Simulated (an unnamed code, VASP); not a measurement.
# CuPt6: VASP beside the unnamed code

```
Cu Pt
1.0
     6.11155    0.00000    0.00000
     0.00000    6.11155    0.00000
     0.00000    0.00000    6.11155
Cu Pt
1 6
Cartesian
  6.1116 6.1116 0.0000
  4.9051 3.0558 3.0558
  1.2065 3.0558 3.0558
  3.0558 3.0558 4.9051
  3.0558 3.0558 1.2065
  3.0558 1.2065 3.0558
  3.0558 4.9051 3.0558
```

Alike in both runs: task single point; functional PBE; k mesh 4 × 4 × 4; occupations gaussian, width 0.2 eV; no spin polarisation.

```csv
,VASP,unnamed code
version,VASP 6.6.1,unnamed code
potentials or method,"VASP PAW PBE potentials, release 64 (Cu, Pt)","scalar-relativistic, plane waves, PAW"
plane-wave cutoff (eV),520,420
valence electrons in the cell,71,127
```

|  | VASP | unnamed code | unnamed code less VASP |
| --- | --- | --- | --- |
| gap on the k mesh at the Fermi level (eV) | none | none | - |
| pressure (GPa) | -0.2 | 0.1 | +0.26 |
| rms of the force components (eV/Å) | 0.022 | 0.011 | -0.0109 |

Atom by atom the forces differ by 0.011 eV/Å (rms over components). A gap of «none» marks a metal or a gap that the smearing closes. The two sets of potentials don't hold the same shells in valence.

The runs have no spin-orbit coupling, so splittings on Pt are missing.

Run times:

|  | VASP | unnamed code |
| --- | --- | --- |
| wall time | not given | 11 s |
| run on | 1 core | 1 thread |
| processor | Intel Xeon Platinum 8259CL (Skylake/Cascade Lake) | Intel Xeon Platinum 8259CL (Skylake/Cascade Lake) |
| launch command | `mpirun -np 1 vasp_std > vasp.out` | `dft run input.yaml --threads 1 --pin off --max-ram 2560MiB --backend cpu --events-out ev --progress --plain --runs-dir out` |

Each time is that of a single run on a shared host, so it is rough. A run may also have computed things that aren't shown. The unnamed code was a development build. These times show the scale of the cost.
